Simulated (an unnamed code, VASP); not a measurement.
# Al26MoN27 (Mo_Al): VASP beside the unnamed code, part 2 of 2

Wanted: the spread between two codes on one cell, functional and k mesh. Of the first pair: The structure shown is the start of the unnamed-code relaxation below; VASP solves that cell, so the two are compared at the walk's first step.

VASP 6.6.1 and the unnamed code.

So far: The starting structure; the unnamed code: relaxation, r2SCAN.

### 3. VASP: single point, r2SCAN, start cell, pair 1

Level of this step: r2SCAN, spin-polarised from a ferromagnetic start; plane waves and PAW (Al, N, Mo_sv) (VASP).

The same cell, functional and mesh now go to VASP, with its own data sets.

Lines of VASP's logs that name or quote its potential files are left out.

Input file INCAR:

```
SYSTEM = Al26MoN27
PREC = Accurate
ENCUT = 580
EDIFF = 1E-06
NELM = 200
ISMEAR = 0
SIGMA = 0.01
LREAL = Auto
ALGO = Normal
METAGGA = R2SCAN
LASPH = .TRUE.
NELECT = 228
NBANDS = 152
ISPIN = 2
MAGMOM = 0 -0 0 0 0 -0 0.01 0 0 0 0 0 0.01 0 0 0.01 0 0 -0 0 0 -0 0 -0 -0 -0 -0 -0 -0 0.02 -0 0 0.02 0 -0.02 0.01 0 0 0.03 0 0.03 0.01 0.07 0.03 0 0 -0.01 0 -0.01 -0.01 0 -0.01 -0 0.87
LMAXMIX = 4
LORBIT = 11
LWAVE = .FALSE.
LCHARG = .FALSE.
ISIF = 2
ISYM = 0
NUPDOWN = 2
GGA_COMPAT = .FALSE.
LMIXTAU = .TRUE.
NCORE = 2
```

Input file POSCAR:

```
Al26MoN27
1.0
    0.0000000000      6.5541898631      6.5541898631
    6.5541898631      0.0000000000      6.5541898631
    6.5541898631      6.5541898631      0.0000000000
Al N Mo
26 27 1
Direct
    0.9978596134      0.0030987049      0.9948542077
    0.9971029219      0.9973394118      0.3398055361
    0.0043766660      0.0022741941      0.6609171523
    0.9951089302      0.3321661480      0.0057273287
    0.9971746317      0.3398921982      0.3311301695
    0.9941265052      0.3370633207      0.6658034160
    0.0002375580      0.6631188737      0.0061314977
    0.0059953253      0.6672137352      0.3295367612
    0.9970624897      0.6635849877      0.6729895063
    0.3289514105      0.0020208447      0.0051882842
    0.3390899633      0.9959578528      0.3305720532
    0.3309561586      0.9952026870      0.6716313674
    0.3392034022      0.3342229239      0.9968446901
    0.3321248767      0.3398593185      0.3306058484
    0.3322950732      0.3276996921      0.6712524495
    0.3332596470      0.6623898744      0.9982740811
    0.3295834489      0.6700603113      0.3375459891
    0.6728140460      0.9960030148      0.9978953921
    0.6691817130      0.9986889303      0.3277599589
    0.6727236458      0.9960645785      0.6642322836
    0.6710759212      0.3359858420      0.9946271010
    0.6718895229      0.3291231327      0.3303089390
    0.6603604092      0.3363397378      0.6669119436
    0.6638851011      0.6723212315      0.0012430217
    0.6721674367      0.6620165254      0.3311826550
    0.6696526332      0.6601240718      0.6687199473
    0.0892810572      0.0829409906      0.0824577883
    0.0776105073      0.0834148860      0.4173046642
    0.0891892838      0.0785684441      0.7489043806
    0.0803506629      0.4230828764      0.0805584689
    0.0773264142      0.4201159956      0.4198088639
    0.0814392795      0.4174473973      0.7453904452
    0.0878795873      0.7517862013      0.0828399102
    0.0827869670      0.7448669633      0.4167295359
    0.0797618792      0.7547998461      0.7526758613
    0.4144117819      0.0799286427      0.0825919772
    0.4152451419      0.0825849588      0.4229121460
    0.4222724025      0.0814438567      0.7452873051
    0.4231837280      0.4135476019      0.0819685592
    0.4112838591      0.4149607437      0.4209816251
    0.4208848168      0.4179042807      0.7438087852
    0.4176082868      0.7557252847      0.0810740932
    0.4118773726      0.7479613198      0.4220545266
    0.4123408928      0.7491785564      0.7489985189
    0.7495012507      0.0896814881      0.0798883632
    0.7495854717      0.0776766482      0.4216512731
    0.7561387606      0.0790190719      0.7487437963
    0.7470755505      0.4181157484      0.0792514423
    0.7508278068      0.4216246489      0.4166191485
    0.7450435679      0.4161429646      0.7557683106
    0.7466468934      0.7507921807      0.0799744150
    0.7435796188      0.7514457321      0.4202748253
    0.7461734558      0.7478536024      0.7562352638
    0.3374596321      0.6700323902      0.6619776953
```

Input file KPOINTS:

```
Points of the shifted mesh
1
Reciprocal
 0.2500000000  0.2500000000  0.2500000000 1
```

The projector-augmented-wave data sets are Al, N and Mo_sv (PBE family, release 64).

Started as:

```bash
$ mpirun -np 8 vasp_std
```

Numbers of over 12 decimals in the logs are rounded to 6 here.

Log:

```text
[banner, memory and clock lines left out]
running    8 mpi-ranks, on    1 nodes
[...]
|                                                                             |
|               ----> ADVICE to this user running VASP <----                  |
|                                                                             |
|     You enforced a specific xc type in the INCAR file but a different       |
|     [... a line on the potential file left out ...]
|     I HOPE YOU KNOW WHAT YOU ARE DOING!                                     |
|                                                                             |

 LDA part: xc-table for (None), standard interpolation
 POSCAR, INCAR and KPOINTS ok, starting setup
[...]
entering main loop
       N       E                     dE             d eps       ncg     rms          rms(c)
DAV:   1     0.102504211474E+04    0.10250E+04   -0.12008E+05   632   0.154E+03
DAV:   2    -0.521555652784E+03   -0.15466E+04   -0.14753E+04   752   0.316E+02
DAV:   3    -0.640908173180E+03   -0.11935E+03   -0.11773E+03   728   0.939E+01
DAV:   4    -0.643011129969E+03   -0.21030E+01   -0.20897E+01   688   0.128E+01
DAV:   5    -0.643053087452E+03   -0.41957E-01   -0.41902E-01   728   0.168E+00BRMIX: very serious problems
 the old and the new charge density differ
 old charge density:   227.00000 new  228.00000
    0.708E+01
DAV:   6    -0.536163354800E+03    0.10689E+03   -0.30037E+02   712   0.389E+01    0.315E+01
DAV:   7    -0.514412651829E+03    0.21751E+02   -0.45860E+01   704   0.195E+01    0.241E+01
DAV:   8    -0.515196543567E+03   -0.78389E+00   -0.10979E+01   680   0.755E+00    0.123E+01
DAV:   9    -0.514812552515E+03    0.38399E+00   -0.46586E+00   704   0.672E+00    0.401E+00
[...]
DAV:  23    -0.515917829644E+03   -0.67255E-05   -0.17555E-04   704   0.361E-02    0.859E-03
DAV:  24    -0.515917830147E+03   -0.50366E-06   -0.15196E-05   704   0.138E-02    0.704E-03
DAV:  25    -0.515917830517E+03   -0.37009E-06   -0.92305E-06   656   0.677E-03
   1 F= -.51591783E+03 E0= -.51591783E+03  d E =-.157627E-28  mag=     2.0000
```

Parts of OUTCAR (step 3):

```text
  FREE ENERGIE OF THE ION-ELECTRON SYSTEM (eV)
  ---------------------------------------------------
  free  energy   TOTEN  =      -515.9178305174 eV

  energy  without entropy=     -515.9178305174  energy(sigma->0) =     -515.91783052

 magnetization (x)
# of ion       s       p       d       tot
------------------------------------------
    1        0.000   0.000   0.000   0.001
    2        0.000   0.000   0.000   0.000
    3        0.004   0.007   0.000   0.012
    4        0.001   0.002   0.000   0.003
    5        0.000   0.000   0.000   0.001
    6       -0.000  -0.000   0.000  -0.000
    7        0.004   0.008   0.000   0.012
    8       -0.000   0.000   0.000   0.000
    9        0.004   0.006   0.000   0.010
   10        0.000   0.001   0.000   0.001
   11        0.005   0.006   0.000   0.010
   12        0.003   0.006   0.000   0.009
   13        0.003   0.005   0.000   0.007
[...]
--------------------------------------------------
tot          0.073   0.143   1.314   1.530
```

The cell holds one magnetic atom, so no antiferromagnetic order fits into it.

### 4. Comparison

Known differences besides the potentials themselves: VASP starts from the moments at which the unnamed code ended; VASP keeps PBE cores, the unnamed code makes them for the functional; fixed occupations in the unnamed code, narrow Gaussian smearing in VASP; the cutoff is 500 eV in the unnamed code and 580 eV in VASP (PREC = Accurate, projectors in real space). Total energies have different zeros and are not compared.

Forces on 7 of the 54 atoms, those with the largest forces and the largest differences (eV/Å; atoms numbered as in POSCAR):

```
atom        unnamed x, y, z           VASP x, y, z
 N27  0.844, -1.021, -1.319  0.852, -1.029, -1.327
 N35  1.603, -2.020, -2.722  1.644, -2.063, -2.759
 N41  -1.949, 2.017, -3.804  -1.989, 2.055, -3.859
 N43  -4.025, -3.593, 3.738  -4.088, -3.656, 3.803
 N44    3.338, 3.638, 2.928    3.399, 3.706, 2.989
 N51    0.761, 1.576, 0.648    0.763, 1.589, 0.654
Mo54   0.510, 1.246, -1.570   0.502, 1.243, -1.615
```

The forces differ by 16 meV/Å r.m.s., which is 1.5 % of the r.m.s. force of 1.107 eV/Å (both taken over all components). Moments aren't recorded for both runs of this pair, so they may hold unlike magnetic states. The cell carries a charge of -1 e against a uniform background, so its pressure also hangs on how the neutralising background is counted, and in a defect's cell a gap may be the spacing between its levels.

### 5. The unnamed code: relaxation, r2SCAN

This run makes the geometry at which the two programs are then compared.

The structure compared here is the end of the unnamed-code relaxation.

This is the run of step 2 again, met here at its other cell.

### 6. VASP: single point, r2SCAN, relaxed atoms in a fixed cell, pair 2

The same cell, functional and mesh now go to VASP, with its own data sets.

INCAR is that of step 3.

Input file POSCAR:

```
Al26MoN27
1.0
    0.0000000000      6.5541898600      6.5541898600
    6.5541898600      0.0000000000      6.5541898600
    6.5541898600      6.5541898600      0.0000000000
Al N Mo
26 27 1
Direct
    0.9995875498      0.9998844022      0.9995651752
    0.9997664749      0.0001948984      0.3322092321
    0.9972641149      0.0041436495      0.6628472045
    0.9997660171      0.3335941305      0.9996001466
    0.9985235952      0.3347165702      0.3313002605
    0.0005513399      0.3334165800      0.6658965151
    0.0053657251      0.6661490543      0.9954994066
    0.9983239613      0.6683092024      0.3313883792
    0.9974003036      0.6689035170      0.6626773132
    0.3341075995      0.9983830685      0.0010322051
    0.3316204438      0.0002165320      0.3317447953
    0.3339360296      0.0044512577      0.6652530213
    0.3305940386      0.3365093838      0.0023743619
    0.3334074762      0.3325129417      0.3341764656
    0.3343964731      0.3286664373      0.6651976761
    0.3304504990      0.6633409478      0.0017816699
    0.3318653845      0.6687298357      0.3314676379
    0.6662808831      0.9985150294      0.0004425563
    0.6663162228      0.0000991952      0.3322337006
    0.6673377915      0.9989926483      0.6669192645
    0.6673243718      0.3324145161      0.0004804639
    0.6664685941      0.3338635338      0.3323042604
    0.6703480528      0.3343257972      0.6623360776
    0.6661313193      0.6672702755      0.0001803779
    0.6589687462      0.6667801333      0.3399396491
    0.6695526418      0.6661263810      0.6623561291
    0.0834782118      0.0839756272      0.0820033912
    0.0816128279      0.0864376856      0.4144287433
    0.0841856378      0.0836524678      0.7484993977
    0.0809845669      0.4155199264      0.0845852453
    0.0828796548      0.4174035653      0.4159143674
    0.0845975837      0.4175378057      0.7486095999
    0.0807038665      0.7526071310      0.0847561735
    0.0818887307      0.7505489383      0.4144868037
    0.0663201365      0.7606870420      0.7461122607
    0.4159422848      0.0850268236      0.0832808654
    0.4159600407      0.0835480539      0.4168570240
    0.4172105899      0.0824417962      0.7506453328
    0.4198049363      0.4126378568      0.0879403304
    0.4161281007      0.4169042292      0.4169399607
    0.4272587724      0.3877455931      0.7578138886
    0.4160141474      0.7485700657      0.0829844967
    0.4148710095      0.7583196172      0.4008813171
    0.4260874241      0.7609334296      0.7572349638
    0.7503730682      0.0836229472      0.0827225871
    0.7493447985      0.0838424000      0.4163769573
    0.7500860211      0.0841694544      0.7498354365
    0.7504576503      0.4167727021      0.0826458187
    0.7512650955      0.4159454910      0.4142353604
    0.7521433666      0.4152032275      0.7509009937
    0.7516292470      0.7486314749      0.0843592118
    0.7510799496      0.7521420592      0.4141026754
    0.7501578613      0.7491043815      0.7494048419
    0.3369031014      0.6480342796      0.6986618281
```

KPOINTS is that of step 3.

Started as:

```bash
$ mpirun -np 8 vasp_std
```

Log:

```text
[banner, memory and clock lines left out]
running    8 mpi-ranks, on    1 nodes
[...]
[... a notice as in an earlier step ...]

 LDA part: xc-table for (None), standard interpolation
 POSCAR, INCAR and KPOINTS ok, starting setup
[...]
entering main loop
       N       E                     dE             d eps       ncg     rms          rms(c)
DAV:   1     0.101408522178E+04    0.10141E+04   -0.12008E+05   632   0.154E+03
DAV:   2    -0.526767219935E+03   -0.15409E+04   -0.14666E+04   752   0.316E+02
DAV:   3    -0.644640439908E+03   -0.11787E+03   -0.11645E+03   736   0.935E+01
DAV:   4    -0.646653941853E+03   -0.20135E+01   -0.20034E+01   704   0.127E+01
DAV:   5    -0.646692472001E+03   -0.38530E-01   -0.38506E-01   736   0.166E+00BRMIX: very serious problems
 the old and the new charge density differ
 old charge density:   227.00000 new  228.00000
    0.563E+01
DAV:   6    -0.540663411423E+03    0.10603E+03   -0.33166E+02   688   0.388E+01    0.287E+01
DAV:   7    -0.517600392138E+03    0.23063E+02   -0.37830E+01   648   0.202E+01    0.185E+01
DAV:   8    -0.519640300523E+03   -0.20399E+01   -0.95394E+00   648   0.719E+00    0.104E+01
DAV:   9    -0.519647647937E+03   -0.73474E-02   -0.29416E+00   704   0.477E+00    0.390E+00
[...]
DAV:  17    -0.519803957317E+03   -0.51721E-05   -0.39729E-05   672   0.205E-02    0.113E-02
DAV:  18    -0.519803955753E+03    0.15643E-05   -0.85463E-06   648   0.892E-03    0.510E-03
DAV:  19    -0.519803955721E+03    0.32385E-07   -0.88271E-07   408   0.370E-03
   1 F= -.51980396E+03 E0= -.51980396E+03  d E =-.910034E-37  mag=     2.0000
```

Parts of OUTCAR (step 6):

```text
  FREE ENERGIE OF THE ION-ELECTRON SYSTEM (eV)
  ---------------------------------------------------
  free  energy   TOTEN  =      -519.8039557208 eV

  energy  without entropy=     -519.8039557208  energy(sigma->0) =     -519.80395572

 magnetization (x)
# of ion       s       p       d       tot
------------------------------------------
    1        0.000   0.001   0.000   0.001
    2        0.000  -0.000   0.000   0.000
    3        0.003   0.002   0.000   0.005
    4        0.000   0.001   0.000   0.001
    5        0.000   0.000   0.000   0.001
    6       -0.000  -0.001   0.000  -0.001
    7       -0.000   0.004   0.000   0.004
    8        0.000   0.000   0.000   0.000
    9        0.001   0.001   0.000   0.002
   10        0.000   0.000   0.000   0.000
   11        0.001  -0.000   0.000   0.001
   12        0.003   0.004   0.000   0.007
   13        0.000   0.005   0.000   0.005
[...]
--------------------------------------------------
tot          0.070   0.180   1.412   1.662
```

The run ends at a pressure of 5.87 GPa, with forces up to 0.044 eV/Å.

### 7. Side by side

What differs besides the data sets and the points named for the pairs above, as far as they apply: site moments are counted in spheres of each program's own size. Total energies have different zeros and are not compared.

The two programs side by side:

```
                             quantity  unnamed  VASP  difference
total moment, fixed by the input (μB)    2.00  2.00        0.00
                  moment on Mo54 (μB)    0.87  1.46       -0.60
                   moment on N43 (μB)    0.07  0.06        0.00
```

The largest component of a force difference here is 35 meV/Å. The cell carries a charge of -1 e against a uniform background, so its pressure also hangs on how the neutralising background is counted, and in a defect's cell a gap may be the spacing between its levels. The total moments and the pattern agree; the site moments differ because the programs count them in spheres of different size.

### 8. Summary of results

```json
{
 "r.m.s. force difference (single point, r2SCAN, start cell, pair 1)": "1.5 % of the r.m.s. force",
 "difference in moment on Mo54 (single point, r2SCAN, relaxed atoms in a fixed cell, pair 2)": "-0.60 μB",
 "r.m.s. force difference (single point, r2SCAN, relaxed atoms in a fixed cell, pair 2)": "7.2 meV/Å"
}
```

In words: The r.m.s. force difference is 7.2 meV/Å (single point, r2SCAN, relaxed atoms in a fixed cell, pair 2), within the 12 meV/Å picked in this series as the mark of a large difference. Such differences can come from data sets, numerical settings and the points named under the comparisons, not from the functional's error against experiment.

[Lines on the potential files, build, host, timing and source positions are cut from VASP's logs without a mark.]

[Logs are printed without paths, hosts, clocks, repeated set-up lines and the standing remarks that a program may print on its own settings, such as how far it seeks lower states.]

[Hosts, paths, dates, database ids (printed as entryN), source tags and the programs' standing remarks are cut or masked in the printed files.]

[VASP runs that did not converge can be left out without a line of their own.]
